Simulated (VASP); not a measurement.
These are PBEsol GGA, VASP's PBE PAW potentials (set 64) (plane waves; VASP) values and carry that method's errors.

VASP input:

POSCAR:
```
Mg2Sn
1.0
  0.0000000000   3.1347196852   3.1347196852
  3.1347196852   0.0000000000   3.1347196852
  3.1347196852   3.1347196852   0.0000000000
Mg Sn
2 1
Direct
  0.2500000000   0.2500000000   0.2500000000
  0.7500000000   0.7500000000   0.7500000000
  1.0000000000   0.0000000000   0.0000000000
```

### INCAR
```
# general
SYSTEM  = Mg2Sn
PREC    = Accurate
ENCUT   = 480
LREAL   = .False.   # projection in real space or not
LASPH   = .True.   # aspherical one-centre terms

# electronic loop
EDIFF   = 1E-7   # SCF stop (eV)
NELM    = 100
ALGO    = Normal
LMAXMIX = 4   # l cut-off of mixed one-centre charges

# smearing
ISMEAR  = 1
SIGMA   = 0.1   # width (eV)

# functional
GGA     = PS

# ions
IBRION  = 2   # conjugate gradients
NSW     = 40
ISIF    = 3
EDIFFG  = -0.01   # ionic stop
PSTRESS = 150

# output
LWAVE   = .False.
LCHARG  = .False.
```

File KPOINTS:
```
Automatic mesh
0
Gamma
8 8 8
0 0 0
```

POTCAR, in this order: Mg Sn_d (PBE.64 set). Program: vasp_std.

Unless said otherwise, spin-orbit coupling is left out, though it shifts the bands of the heavy elements here.

Question: What does the run give for the energy per atom (σ→0) and the band gap (on the k-mesh)?

Answer: 
```json
{
 "energy per atom (σ→0)": "-2.581 eV/atom",
 "band gap (on the k-mesh)": "none (metal, semimetal or under 0.01 eV)"
}
```

### OSZICAR
```
...
DAV:   8    -0.774373938233E+01    0.13885E-03   -0.99542E-03   939   0.117E+00    0.156E-01
DAV:   9    -0.774372103577E+01    0.18347E-04   -0.38113E-04   949   0.247E-01    0.247E-02
DAV:  10    -0.774371166207E+01    0.93737E-05   -0.38374E-05   899   0.802E-02    0.826E-03
DAV:  11    -0.774371159363E+01    0.68443E-07   -0.28677E-06   910   0.191E-02    0.364E-03
DAV:  12    -0.774371130053E+01    0.29310E-06   -0.64186E-07   894   0.636E-03    0.114E-03
DAV:  13    -0.774371141235E+01   -0.11182E-06   -0.70556E-08   540   0.307E-03    0.181E-04
DAV:  14    -0.774371142093E+01   -0.85809E-08   -0.69286E-09   502   0.984E-04
   1 F= -.19759564E+01 E0= -.19760955E+01  d E =-.197596E+01
```

The compound is Mg2Sn in the antifluorite structure. It was relaxed first under an external pressure of 15 GPa. With PSTRESS set, F and E0 in the last line of OSZICAR include the pressure–volume term (an enthalpy per cell); the energy per atom in the answer leaves it out.
